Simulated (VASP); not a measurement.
# A VASP study of TiSi2 (r2SCAN): structure first, properties next, part 4 of 5

What structure does TiSi2 take at this level, and what are its properties? The start is a computed cell from the Materials Project.

VASP 6.6.1; r2SCAN; plane waves and PAW (Ti_sv, Si).

Still holding for the runs below: The k-mesh is coarse for a metal.

So far. Step 4 (Band structure (r2SCAN)): There is no gap at this level. Step 5 (Total and projected DOS (r2SCAN)): The finer mesh and the other smearing move the Fermi level by -0.01 eV from the 6×6×6 run, a small shift, which tests the Fermi level alone. Of the states within 0.3 eV of the Fermi level, the largest shares in the PAW spheres are Ti d 57 % and Si p 9 %. The rest lies in smaller channels or between the spheres. The relaxed cell has a, b, c = 3.534, 13.527, 3.559 Å (conventional setting).

### 7. Electric field gradients (r2SCAN)

Field gradients probe how far the charge around each nucleus departs from cubic symmetry; LASPH keeps the non-spherical terms inside the spheres.

Input file INCAR:

```
SYSTEM = TiSi2
PREC = Accurate
ENCUT = 400
EDIFF = 1E-07
NELM = 100
ISMEAR = 0
SIGMA = 0.05
LREAL = .FALSE.
ALGO = Normal
METAGGA = R2SCAN
LASPH = .TRUE.
NBANDS = 26
LORBIT = 11
LWAVE = .FALSE.
LCHARG = .FALSE.
KPAR = 4
LEFG = .TRUE.
```

Input file POSCAR:

```
TiSi2
1.0
    3.5339059832      0.0000000000      0.0000000000
    0.0000000000      0.0000000000      3.5594027318
    1.7669529916     -6.7634078204      0.0000000000
Ti Si
2 4
Direct
    0.1030696015      0.7500000000      0.7938607970
    0.8969303985      0.2500000000      0.2061392030
    0.4414352673      0.7500000000      0.1171294654
    0.5585647327      0.2500000000      0.8828705346
    0.7505898266      0.7500000000      0.4988203469
    0.2494101734      0.2500000000      0.5011796531
```

Input file KPOINTS:

```
Automatic mesh
0
Gamma
6 6 6
0 0 0
```

The projector-augmented-wave data sets are Ti_sv and Si (PBE family, release 64).

Started as:

```sh
$ mpirun -np 4 vasp_std
```

Output:

```text
[... set-up lines as in an earlier step ...]
 entering main loop
       N       E                     dE             d eps       ncg     rms          rms(c)
DAV:   1     0.332650456271E+03    0.33265E+03   -0.17109E+04  2712   0.141E+03
DAV:   2    -0.273049177604E+02   -0.35996E+03   -0.35363E+03  2722   0.433E+02
DAV:   3    -0.720752579188E+02   -0.44770E+02   -0.44119E+02  4898   0.127E+02
DAV:   4    -0.752890051611E+02   -0.32137E+01   -0.31930E+01  3648   0.317E+01
DAV:   5    -0.754877081059E+02   -0.19870E+00   -0.19860E+00  4282   0.688E+00    0.212E+01
DAV:   6    -0.645551277230E+02    0.10933E+02   -0.40461E+01  3862   0.561E+01    0.763E+00
DAV:   7    -0.642609583359E+02    0.29417E+00   -0.67286E+00  3528   0.179E+01    0.571E+00
DAV:   8    -0.642512528437E+02    0.97055E-02   -0.74452E-01  3952   0.593E+00    0.129E+00
DAV:   9    -0.642554622371E+02   -0.42094E-02   -0.56193E-02  3672   0.164E+00    0.366E-01
DAV:  10    -0.642559787992E+02   -0.51656E-03   -0.86149E-03  4244   0.639E-01    0.150E-01
DAV:  11    -0.642563324343E+02   -0.35364E-03   -0.13427E-03  3684   0.273E-01    0.367E-02
DAV:  12    -0.642562966606E+02    0.35774E-04   -0.30566E-04  3666   0.120E-01    0.168E-02
DAV:  13    -0.642563034379E+02   -0.67773E-05   -0.10256E-05  3850   0.253E-02    0.738E-03
DAV:  14    -0.642563038811E+02   -0.44322E-06   -0.15608E-06  3852   0.823E-03    0.253E-03
DAV:  15    -0.642563038448E+02    0.36342E-07   -0.30945E-07  2930   0.392E-03
ion   1
     0.0000000     0.0000000    -0.0000000     0.7013984    -0.0000000     0.9928006
     0.0000422     0.0000000    -0.0000000     0.7013984    -0.0000000     0.9928006
     0.0000581     0.0000000    -0.0000000     0.7013984    -0.0000000     0.9928006
     0.0000800     0.0000000    -0.0000000     0.7013984    -0.0000000     0.9928005
     0.0001102     0.0000000    -0.0000000     0.7013983    -0.0000000     0.9928005

     0.0000000     0.0000000    -0.0000000    -2.6206530    -0.0000000    -3.9396611
     0.0000422     0.0000000    -0.0000000    -2.6206293    -0.0000000    -3.9396228
     0.0000581     0.0000000    -0.0000000    -2.6206163    -0.0000000    -3.9396012
     0.0000800     0.0000000    -0.0000000    -2.6205956    -0.0000000    -3.9395662
     0.0001102     0.0000000    -0.0000000    -2.6205626    -0.0000000    -3.9395099

ion   2
     0.0000000     0.0000000    -0.0000000     0.7013984    -0.0000000     0.9928006
     0.0000422     0.0000000    -0.0000000     0.7013984    -0.0000000     0.9928006
     0.0000581     0.0000000    -0.0000000     0.7013984    -0.0000000     0.9928006
     0.0000800     0.0000000    -0.0000000     0.7013984    -0.0000000     0.9928005
     0.0001102     0.0000000    -0.0000000     0.7013983    -0.0000000     0.9928005

     0.0000000     0.0000000    -0.0000000    -2.6206530    -0.0000000    -3.9396611
     0.0000422     0.0000000    -0.0000000    -2.6206293    -0.0000000    -3.9396228
     0.0000581     0.0000000    -0.0000000    -2.6206163    -0.0000000    -3.9396012
     0.0000800     0.0000000    -0.0000000    -2.6205956    -0.0000000    -3.9395662
     0.0001102     0.0000000    -0.0000000    -2.6205626    -0.0000000    -3.9395099

ion   3
     0.0000000     0.0000000     0.0000000     1.4314123     0.0000000     1.7594882
     0.0000353     0.0000000     0.0000000     1.4314123     0.0000000     1.7594882
     0.0000487     0.0000000     0.0000000     1.4314123     0.0000000     1.7594882
     0.0000670     0.0000000     0.0000000     1.4314123     0.0000000     1.7594882
     0.0000923     0.0000000     0.0000000     1.4314123     0.0000000     1.7594882

     0.0000000     0.0000000     0.0000000    13.0924828     0.0000000    31.0508573
     0.0000353     0.0000000     0.0000000    13.0924613     0.0000000    31.0508027
     0.0000487     0.0000000     0.0000000    13.0924481     0.0000000    31.0507690
     0.0000670     0.0000000     0.0000000    13.0924259     0.0000000    31.0507128
     0.0000923     0.0000000     0.0000000    13.0923894     0.0000000    31.0506198

ion   4
     0.0000000     0.0000000     0.0000000     1.4314123     0.0000000     1.7594882
     0.0000353     0.0000000     0.0000000     1.4314123     0.0000000     1.7594882
     0.0000487     0.0000000     0.0000000     1.4314123     0.0000000     1.7594882
     0.0000670     0.0000000     0.0000000     1.4314123     0.0000000     1.7594882
     0.0000923     0.0000000     0.0000000     1.4314123     0.0000000     1.7594882

     0.0000000     0.0000000     0.0000000    13.0924828     0.0000000    31.0508573
     0.0000353     0.0000000     0.0000000    13.0924613     0.0000000    31.0508027
     0.0000487     0.0000000     0.0000000    13.0924481     0.0000000    31.0507690
     0.0000670     0.0000000     0.0000000    13.0924259     0.0000000    31.0507128
     0.0000923     0.0000000     0.0000000    13.0923894     0.0000000    31.0506198

ion   5
     0.0000000     0.0000000    -0.0000000    -0.1862393    -0.0000000    -0.3413986
     0.0000353     0.0000000    -0.0000000    -0.1862393    -0.0000000    -0.3413986
     0.0000487     0.0000000    -0.0000000    -0.1862393    -0.0000000    -0.3413986
     0.0000670     0.0000000    -0.0000000    -0.1862393    -0.0000000    -0.3413986
     0.0000923     0.0000000    -0.0000000    -0.1862393    -0.0000000    -0.3413986

     0.0000000     0.0000000    -0.0000000    -8.0210079    -0.0000000   -13.6077812
     0.0000353     0.0000000    -0.0000000    -8.0209932    -0.0000000   -13.6077563
     0.0000487     0.0000000    -0.0000000    -8.0209841    -0.0000000   -13.6077410
     0.0000670     0.0000000    -0.0000000    -8.0209690    -0.0000000   -13.6077153
     0.0000923     0.0000000    -0.0000000    -8.0209439    -0.0000000   -13.6076729

ion   6
     0.0000000     0.0000000    -0.0000000    -0.1862393    -0.0000000    -0.3413986
     0.0000353     0.0000000    -0.0000000    -0.1862393    -0.0000000    -0.3413986
     0.0000487     0.0000000    -0.0000000    -0.1862393    -0.0000000    -0.3413986
     0.0000670     0.0000000    -0.0000000    -0.1862393    -0.0000000    -0.3413986
     0.0000923     0.0000000    -0.0000000    -0.1862393    -0.0000000    -0.3413986

     0.0000000     0.0000000    -0.0000000    -8.0210079    -0.0000000   -13.6077812
     0.0000353     0.0000000    -0.0000000    -8.0209932    -0.0000000   -13.6077563
     0.0000487     0.0000000    -0.0000000    -8.0209841    -0.0000000   -13.6077410
     0.0000670     0.0000000    -0.0000000    -8.0209690    -0.0000000   -13.6077153
     0.0000923     0.0000000    -0.0000000    -8.0209439    -0.0000000   -13.6076729

   1 F= -.64256304E+02 E0= -.64255491E+02  d E =-.162545E-02
```

Wall time 25 s (4 MPI ranks of Intel Xeon 6975P-C (Granite Rapids), shared host); peak memory 0.82 GiB; 98 s of CPU time.

Parts of OUTCAR (step 7):

```text
   NELECT =      40.0000    total number of electrons

 E-fermi :  10.6146

 k-point     1 :       0.0000    0.0000    0.0000
  band No.  band energies     occupation
    ...
     15       7.8369      2.00000
     16       7.9300      2.00000
     17       8.3205      2.00000
     18       8.3854      2.00000
     19       8.3964      2.00000
     20      11.0749      0.00000
     21      11.4545      0.00000
     22      11.5287      0.00000
     23      11.5698      0.00000
     24      11.9823      0.00000
    ...

  Total       -0.0169389     -0.0241302      0.0127261      0.0000000      0.0000000      0.0000000
  in kB       -0.3190055     -0.4544375      0.2396664      0.0000000      0.0000000      0.0000000
  external PRESSURE =      -0.1779255 kB  Pullay stress =       0.0000000 kB

 POSITION                                       TOTAL-FORCE (eV/Angst)
 -----------------------------------------------------------------------------------
      1.76695     -5.36920      2.66955         0.000000     -0.003152     -0.000000
      3.53391     -1.39420      0.88985        -0.000000      0.003152      0.000000
      1.76695     -0.79219      2.66955         0.000000     -0.003375     -0.000000
      3.53391     -5.97121      0.88985        -0.000000      0.003375     -0.000000
      3.53391     -3.37373      2.66955        -0.000000      0.006619      0.000000
      1.76695     -3.38968      0.88985         0.000000     -0.006619     -0.000000
 -----------------------------------------------------------------------------------
    total drift:                                0.000000     -0.000000     -0.000000

  FREE ENERGIE OF THE ION-ELECTRON SYSTEM (eV)
  ---------------------------------------------------
  free  energy   TOTEN  =       -64.2563038448 eV

  energy  without entropy=      -64.2546783901  energy(sigma->0) =      -64.25549112

 Electric field gradients after diagonalization (V/A^2)
 (convention: |V_zz| > |V_xx| > |V_yy|)
----------------------------------------------------------------------
 ion       V_xx      V_yy      V_zz     asymmetry (V_yy - V_xx)/ V_zz
----------------------------------------------------------------------
   1       3.161     3.087    -6.248       0.012
   2       3.161     3.087    -6.248       0.012
   3     -26.255   -16.671    42.926       0.223
   4     -26.255   -16.671    42.926       0.223
   5      10.220     9.948   -20.168       0.013
   6      10.220     9.948   -20.168       0.013
----------------------------------------------------------------------

[... 12 parts as in an earlier step ...]

[... 5 further parts left out ...]
```

Numbers from this step:

- electronic steps: 15
- bands: 26
- irreducible k points: 52
- free energy (TOTEN): -64.2563 eV
- energy at zero smearing: -64.2555 eV
- Fermi energy: 10.61 eV
- pressure: -0.01779 GPa

Electric field gradients, by row:

```
atom  Vxx (V/Å²)  Vyy (V/Å²)  Vzz (V/Å²)  asymmetry
 Ti1       3.161       3.087      -6.248      0.012
 Ti2       3.161       3.087      -6.248      0.012
 Si3      -26.25      -16.67       42.93      0.223
 Si4      -26.25      -16.67       42.93      0.223
 Si5       10.22       9.948      -20.17      0.013
 Si6       10.22       9.948      -20.17      0.013
```

The largest gradient, 42.93 V/Å², sits on Si3 and like sites; the stable nuclei of Si have no quadrupole moment in their ground state, so NMR and NQR don't see it.

### 8. Band structure (r2SCAN), changed input

The mesh alone shows little of the dispersion and can miss band extrema, so KPOINTS_OPT adds a path through the symmetry points after the self-consistent cycle. Some settings are moved from the usual, to see what they do.

Input file INCAR:

```
SYSTEM = TiSi2
PREC = Accurate
ENCUT = 250
EDIFF = 1E-06
NELM = 100
ISMEAR = 0
SIGMA = 0.05
LREAL = .FALSE.
ALGO = Normal
METAGGA = R2SCAN
LASPH = .TRUE.
NBANDS = 32
LORBIT = 11
LWAVE = .FALSE.
LCHARG = .FALSE.
KPAR = 4
```

POSCAR is that of step 7.

KPOINTS is that of step 7.

Input file KPOINTS_OPT:

```
Line mode
16
Line-mode
Reciprocal
  0.00000000   0.00000000   0.00000000 GAMMA
  0.53412627   0.00000000   0.26706314 X

  0.53412627   0.00000000   0.26706314 X
  0.50000000   0.00000000   0.00000000 S

  0.50000000   0.00000000   0.00000000 S
  0.50000000   0.50000000   0.00000000 R

  0.50000000   0.50000000   0.00000000 R
  0.53412627   0.50000000   0.26706314 A

  0.53412627   0.50000000   0.26706314 A
  0.00000000   0.50000000   0.00000000 Z

  0.00000000   0.50000000   0.00000000 Z
  0.00000000   0.00000000   0.00000000 GAMMA

  0.00000000   0.00000000   0.00000000 GAMMA
  0.00000000   0.00000000  -0.50000000 Y

  0.00000000   0.00000000  -0.50000000 Y
  0.46587373   0.00000000  -0.26706314 X1

  0.46587373   0.00000000  -0.26706314 X1
  0.46587373   0.50000000  -0.26706314 A1

  0.46587373   0.50000000  -0.26706314 A1
  0.00000000   0.50000000  -0.50000000 T

  0.00000000   0.50000000  -0.50000000 T
  0.00000000   0.00000000  -0.50000000 Y

  0.00000000   0.50000000   0.00000000 Z
  0.00000000   0.50000000  -0.50000000 T
```

Started as:

```sh
$ mpirun -np 4 vasp_std
```

Output:

```text
[... set-up lines as in an earlier step ...]
 entering main loop
       N       E                     dE             d eps       ncg     rms          rms(c)
DAV:   1     0.254276315949E+03    0.25428E+03   -0.12611E+04  3400   0.843E+02
DAV:   2    -0.405927598104E+02   -0.29487E+03   -0.28391E+03  3528   0.298E+02
DAV:   3    -0.733055237769E+02   -0.32713E+02   -0.32202E+02  5880   0.859E+01
DAV:   4    -0.753566410973E+02   -0.20511E+01   -0.20341E+01  4400   0.193E+01
DAV:   5    -0.754346807460E+02   -0.78040E-01   -0.78031E-01  5040   0.343E+00    0.213E+01
DAV:   6    -0.645179323513E+02    0.10917E+02   -0.27612E+01  4472   0.430E+01    0.769E+00
DAV:   7    -0.642348737797E+02    0.28306E+00   -0.41598E+00  4184   0.143E+01    0.622E+00
DAV:   8    -0.642108169788E+02    0.24057E-01   -0.57082E-01  4800   0.540E+00    0.127E+00
DAV:   9    -0.642072612341E+02    0.35557E-02   -0.52904E-02  4144   0.154E+00    0.377E-01
DAV:  10    -0.642076713892E+02   -0.41016E-03   -0.67581E-03  4480   0.533E-01    0.139E-01
DAV:  11    -0.642078315429E+02   -0.16015E-03   -0.10794E-03  4512   0.246E-01    0.490E-02
DAV:  12    -0.642078044531E+02    0.27090E-04   -0.12481E-04  4344   0.798E-02    0.185E-02
DAV:  13    -0.642078072679E+02   -0.28148E-05   -0.16913E-05  4488   0.294E-02    0.473E-03
DAV:  14    -0.642078070971E+02    0.17071E-06   -0.78398E-07  2472   0.617E-03
   1 F= -.64207807E+02 E0= -.64207001E+02  d E =-.161224E-02
 Start KPOINTS_OPT (optional k-point list driver)
k-point batch [1-52\192]
       N       E                     dE             ncg
DAV:   1    -0.106942316493E+04   -0.40939E+05     3464
DAV:   2    -0.163629352183E+05   -0.15294E+05     3568
DAV:   3    -0.180799666510E+05   -0.17170E+04     5728
DAV:   4    -0.181906885821E+05   -0.11072E+03     4192
DAV:   5    -0.181951992382E+05   -0.45107E+01     4904
DAV:   6    -0.181952253121E+05   -0.26074E-01     4192
DAV:   7    -0.181952258937E+05   -0.58155E-03     4928
DAV:   8    -0.181952258989E+05   -0.52968E-05     3568
DAV:   9    -0.181952258992E+05   -0.24886E-06     2704
[...]
k-point batch [157-192\192]
       N       E                     dE             ncg
DAV:   1     0.158367745679E+05   -0.24970E+05     2360
DAV:   2     0.504655559541E+04   -0.10790E+05     2424
DAV:   3     0.384051508176E+04   -0.12060E+04     3904
DAV:   4     0.375682101561E+04   -0.83694E+02     2992
DAV:   5     0.375300110453E+04   -0.38199E+01     3400
DAV:   6     0.375297734620E+04   -0.23758E-01     3032
DAV:   7     0.375297680336E+04   -0.54284E-03     3416
DAV:   8     0.375297679884E+04   -0.45216E-05     2608
DAV:   9     0.375297679864E+04   -0.19580E-06     1968
```

Elapsed: 53 s, on 4 MPI ranks; peak memory 0.75 GiB; 3.5 min of CPU time.

(Continued in part 5 of 5.)

[Lines on the potential files, build, host, timing and source positions are cut from VASP's logs without a mark.]

[Logs are printed without paths, hosts, clocks, repeated set-up lines and the standing remarks that a program may print on its own settings, such as how far it seeks lower states.]

[Hosts, paths, dates, database ids (printed as entryN), source tags and the programs' standing remarks are cut or masked in the printed files.]

[A measured line is paired with the nearest computed mode of its activity, which favours agreement.]

[In band tables of VASP the shares of atoms and orbitals are scaled to a sum of 1 inside the atoms' spheres.]
